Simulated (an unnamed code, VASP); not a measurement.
NaFeAs: VASP beside the unnamed code

```
Na As Fe
1.0
     3.81507    0.00000    0.00000
     0.00000    3.81507    0.00000
     0.00000    0.00000   22.98000
Na As Fe
2 2 2
Cartesian
  0.0000 1.9075 9.0408
  1.9075 0.0000 13.9392
  1.9075 0.0000 10.1641
  0.0000 1.9075 12.8159
  0.0000 0.0000 11.4900
  1.9075 1.9075 11.4900
```

Alike in both runs: functional PBE; dispersion D3(BJ); k mesh 10 × 10 × 1; occupations gaussian, width 0.05 eV; no spin polarisation.

The unnamed code relaxed the structure, and its values are those at the end. VASP's run is a single point on that final structure, the one shown.

|  | VASP | unnamed code |
| --- | --- | --- |
| version | VASP 6.6.1 | unnamed code |
| potentials or method | VASP PAW PBE potentials, release 64 (Na_pv, As, Fe) | scalar-relativistic, plane waves, PAW |
| plane-wave cutoff (eV) | 520 | 420 |
| valence electrons in the cell | 40 | 80 |

The unnamed code gave:

```
gap on the k mesh at the Fermi level (eV) : none
rms of the force components (eV/Å)        : 0.006
dispersion energy (meV/atom)              : -258.8
```

Q: Which values does VASP return?

A: gap on the k mesh at the Fermi level (eV): none; rms of the force components (eV/Å): 0.011; dispersion energy (meV/atom): -258.8.

A gap of «none» marks a metal or a gap that the smearing closes. The two sets of potentials don't hold the same shells in valence. The unnamed code warned: «xc_potential_rough_in_thin_density».

Spin polarisation is off, so any magnetic state and its effect on volume and gap are missing.

Time and hardware:

- unnamed code: 48 s of wall time on 4 threads of an Arm Neoverse V1, started by `dft run input.yaml --threads 4 --pin off --max-ram 8192MiB --backend cpu --events-out ev --progress --plain --runs-dir out`.

Each run was timed once on a shared host, so it is rough. The unnamed code's time covers its whole relaxation, of 5 steps. The unnamed code was a development build. These times show the scale of the cost.
